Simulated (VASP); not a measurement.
OSZICAR of a VASP run on SmB2 (relaxed from the MoSi2 structure, space group I4/mmm):

OSZICAR:
```
       N       E                     dE             d eps       ncg     rms          rms(c)
DAV:   1     0.888078664665E+02    0.88808E+02   -0.79304E+03  2448   0.136E+03
DAV:   2    -0.158384870313E+02   -0.10465E+03   -0.10078E+03  2804   0.285E+02
DAV:   3    -0.189650239310E+02   -0.31265E+01   -0.30268E+01  3148   0.458E+01
DAV:   4    -0.189980569753E+02   -0.33033E-01   -0.32925E-01  2920   0.493E+00
DAV:   5    -0.189986209819E+02   -0.56401E-03   -0.56385E-03  3124   0.561E-01    0.738E+00
DAV:   6    -0.178596759008E+02    0.11389E+01   -0.28955E+00  2952   0.101E+01    0.400E+00
DAV:   7    -0.178067362508E+02    0.52940E-01   -0.39862E-01  3212   0.342E+00    0.176E+00
DAV:   8    -0.178060108748E+02    0.72538E-03   -0.41444E-02  2924   0.158E+00    0.234E-01
DAV:   9    -0.178050284199E+02    0.98245E-03   -0.46961E-03  3056   0.477E-01    0.512E-02
DAV:  10    -0.178050284376E+02   -0.17781E-07   -0.31676E-04  3088   0.152E-01    0.152E-02
DAV:  11    -0.178050280882E+02    0.34944E-06   -0.77206E-06  2920   0.254E-02    0.126E-02
DAV:  12    -0.178050258547E+02    0.22335E-05   -0.16052E-05  2956   0.290E-02    0.159E-03
DAV:  13    -0.178050258482E+02    0.65493E-08   -0.62297E-07  2924   0.633E-03
   1 F= -.13305632E+02 E0= -.13305802E+02  d E =-.133056E+02
       N       E                     dE             d eps       ncg     rms          rms(c)
DAV:   1    -0.205425396767E+02   -0.27375E+01   -0.11501E+02  2448   0.124E+02    0.113E+01
DAV:   2    -0.176588136003E+02    0.28837E+01   -0.45752E+00  2456   0.268E+01    0.489E+00
DAV:   3    -0.169292134139E+02    0.72960E+00   -0.23750E+00  2588   0.190E+01    0.702E-01
DAV:   4    -0.169412068473E+02   -0.11993E-01   -0.73599E-02  2752   0.272E+00    0.154E-01
DAV:   5    -0.169416674407E+02   -0.46059E-03   -0.25064E-03  2904   0.524E-01    0.105E-01
DAV:   6    -0.169425136981E+02   -0.84626E-03   -0.41171E-04  2980   0.189E-01    0.201E-02
DAV:   7    -0.169425907693E+02   -0.77071E-04   -0.29994E-05  3016   0.499E-02    0.627E-03
DAV:   8    -0.169425971941E+02   -0.64247E-05   -0.46427E-06  2912   0.225E-02    0.233E-03
DAV:   9    -0.169425995140E+02   -0.23199E-05   -0.78319E-07  2736   0.947E-03    0.587E-04
DAV:  10    -0.169425992977E+02    0.21630E-06   -0.33848E-08  1576   0.161E-03    0.193E-04
DAV:  11    -0.169425991977E+02    0.99937E-07   -0.89855E-09  1448   0.750E-04
   2 F= -.13358692E+02 E0= -.13358560E+02  d E =-.530598E-01
       N       E                     dE             d eps       ncg     rms          rms(c)
DAV:   1    -0.183337134711E+02   -0.13911E+01   -0.27170E+01  2524   0.652E+01    0.505E+00
DAV:   2    -0.177395586044E+02    0.59415E+00   -0.85224E-01  2500   0.108E+01    0.231E+00
DAV:   3    -0.175778114744E+02    0.16175E+00   -0.58534E-01  2760   0.868E+00    0.285E-01
DAV:   4    -0.175800031493E+02   -0.21917E-02   -0.22511E-02  2776   0.138E+00    0.969E-02
DAV:   5    -0.175794814421E+02    0.52171E-03   -0.35305E-03  2916   0.605E-01    0.646E-02
DAV:   6    -0.175796402792E+02   -0.15884E-03   -0.20699E-04  2880   0.117E-01    0.146E-02
DAV:   7    -0.175796507316E+02   -0.10452E-04   -0.11565E-05  3096   0.248E-02    0.434E-03
DAV:   8    -0.175796514027E+02   -0.67115E-06   -0.10190E-06  2920   0.963E-03    0.106E-03
DAV:   9    -0.175796509578E+02    0.44493E-06   -0.80022E-08  1684   0.303E-03    0.516E-04
DAV:  10    -0.175796509119E+02    0.45902E-07   -0.23376E-08  1512   0.158E-03
   3 F= -.13591257E+02 E0= -.13591309E+02  d E =-.285625E+00
       N       E                     dE             d eps       ncg     rms          rms(c)
DAV:   1    -0.176809211073E+02   -0.10127E+00   -0.18951E+01  2448   0.444E+01    0.353E+00
DAV:   2    -0.174243191415E+02    0.25660E+00   -0.49979E-01  2952   0.690E+00    0.154E+00
DAV:   3    -0.173488700499E+02    0.75449E-01   -0.21946E-01  2620   0.472E+00    0.168E-01
DAV:   4    -0.173494423507E+02   -0.57230E-03   -0.59939E-03  2956   0.757E-01    0.683E-02
DAV:   5    -0.173495964226E+02   -0.15407E-03   -0.16022E-04  2920   0.131E-01    0.389E-02
DAV:   6    -0.173496638611E+02   -0.67439E-04   -0.37669E-05  2992   0.533E-02    0.649E-03
DAV:   7    -0.173496685863E+02   -0.47252E-05   -0.17912E-06  2820   0.141E-02    0.237E-03
DAV:   8    -0.173496687420E+02   -0.15568E-06   -0.35388E-07  2912   0.491E-03    0.698E-04
DAV:   9    -0.173496686287E+02    0.11327E-06   -0.11805E-08  1504   0.109E-03    0.154E-04
DAV:  10    -0.173496686145E+02    0.14226E-07   -0.31684E-09  1444   0.469E-04
   4 F= -.13573497E+02 E0= -.13573714E+02  d E =0.177603E-01
       N       E                     dE             d eps       ncg     rms          rms(c)
DAV:   1    -0.176395374457E+02   -0.28987E+00   -0.57992E+00  2448   0.250E+01    0.192E+00
DAV:   2    -0.175609519212E+02    0.78586E-01   -0.14247E-01  2956   0.377E+00    0.867E-01
DAV:   3    -0.175371652547E+02    0.23787E-01   -0.73842E-02  2600   0.272E+00    0.989E-02
DAV:   4    -0.175372246515E+02   -0.59397E-04   -0.20821E-03  2996   0.406E-01    0.363E-02
DAV:   5    -0.175372630797E+02   -0.38428E-04   -0.12533E-04  2928   0.119E-01    0.205E-02
DAV:   6    -0.175372760627E+02   -0.12983E-04   -0.19759E-05  2952   0.392E-02    0.290E-03
DAV:   7    -0.175372755943E+02    0.46836E-06   -0.12043E-06  2892   0.124E-02    0.132E-03
DAV:   8    -0.175372754567E+02    0.13765E-06   -0.18937E-07  2388   0.324E-03    0.427E-04
DAV:   9    -0.175372754954E+02   -0.38694E-07   -0.11046E-08  1432   0.924E-04
   5 F= -.13642785E+02 E0= -.13642789E+02  d E =-.515280E-01
       N       E                     dE             d eps       ncg     rms          rms(c)
DAV:   1    -0.175354241365E+02    0.18513E-02   -0.14548E-03  2472   0.393E-01    0.312E-02
DAV:   2    -0.175354025785E+02    0.21558E-04   -0.37849E-05  2968   0.596E-02    0.137E-02
DAV:   3    -0.175353966804E+02    0.58980E-05   -0.17665E-05  2620   0.415E-02    0.153E-03
DAV:   4    -0.175353969351E+02   -0.25471E-06   -0.64508E-07  2988   0.741E-03    0.549E-04
DAV:   5    -0.175353970168E+02   -0.81698E-07   -0.21316E-08  1428   0.155E-03
   6 F= -.13642773E+02 E0= -.13642782E+02  d E =-.515163E-01
       N       E                     dE             d eps       ncg     rms          rms(c)
DAV:   1    -0.175340532685E+02    0.13437E-02   -0.20411E-01  2512   0.395E+00    0.304E-01
DAV:   2    -0.175307249106E+02    0.33284E-02   -0.65954E-03  2792   0.730E-01    0.152E-01
DAV:   3    -0.175296947336E+02    0.10302E-02   -0.30419E-03  2816   0.457E-01    0.297E-02
DAV:   4    -0.175296854762E+02    0.92574E-05   -0.16654E-04  2772   0.114E-01    0.131E-02
DAV:   5    -0.175296822112E+02    0.32650E-05   -0.14950E-05  3008   0.348E-02    0.329E-03
DAV:   6    -0.175296821297E+02    0.81501E-07   -0.47020E-07  2716   0.675E-03
   7 F= -.13644580E+02 E0= -.13644680E+02  d E =-.180683E-02
       N       E                     dE             d eps       ncg     rms          rms(c)
DAV:   1    -0.175290463502E+02    0.63586E-03   -0.16726E-03  2508   0.360E-01    0.275E-02
DAV:   2    -0.175290190616E+02    0.27289E-04   -0.54230E-05  2816   0.665E-02    0.137E-02
DAV:   3    -0.175290107768E+02    0.82848E-05   -0.24428E-05  2832   0.409E-02    0.269E-03
DAV:   4    -0.175290107991E+02   -0.22311E-07   -0.13326E-06  2772   0.102E-02    0.116E-03
DAV:   5    -0.175290108033E+02   -0.42353E-08   -0.10979E-07  1648   0.308E-03
   8 F= -.13644593E+02 E0= -.13644702E+02  d E =-.181937E-02
       N       E                     dE             d eps       ncg     rms          rms(c)
DAV:   1    -0.175344607644E+02   -0.54500E-02   -0.45950E-03  2488   0.819E-01    0.672E-02
DAV:   2    -0.175343592955E+02    0.10147E-03   -0.14614E-04  2512   0.143E-01    0.302E-02
DAV:   3    -0.175343303722E+02    0.28923E-04   -0.96790E-05  2672   0.113E-01    0.367E-03
DAV:   4    -0.175343298675E+02    0.50475E-06   -0.21376E-06  2812   0.153E-02    0.723E-04
DAV:   5    -0.175343297597E+02    0.10777E-06   -0.92108E-08  1804   0.370E-03    0.577E-04
DAV:   6    -0.175343295645E+02    0.19526E-06   -0.12417E-08  1352   0.119E-03    0.134E-04
DAV:   7    -0.175343294982E+02    0.66249E-07   -0.22891E-09  1264   0.457E-04
   9 F= -.13644608E+02 E0= -.13644712E+02  d E =-.154640E-04
```

Task: Which electronic solver shows in the log?

Result: It is blocked Davidson (ALGO = Normal, or the opening steps of other solvers). The INCAR had ALGO = Normal.

Task: Can the final energy be trusted as converged?

Result: Self-consistency was reached. It stopped with EDIFF = 1E-7, NELM = 100, NSW = 40 and EDIFFG = -0.01 after 9 ionic steps (PBEsol GGA, plane waves, VASP's PBE PAW potentials (set 64)). The 4f electrons are frozen in the core of the lanthanide potential, so 4f levels, which can set the real gap, and their magnetism are missing. Energy and stress use the plane-wave basis of the starting cell.

The structure was generated: SmB2 was put into the MoSi2 type (I4/mmm), which need not be its known phase. This run relaxes it under an external pressure of 15 GPa. Symmetry was kept, so distortions that lower it aren't found. The electron count is odd and the run is not spin-polarised, which forces a metal.
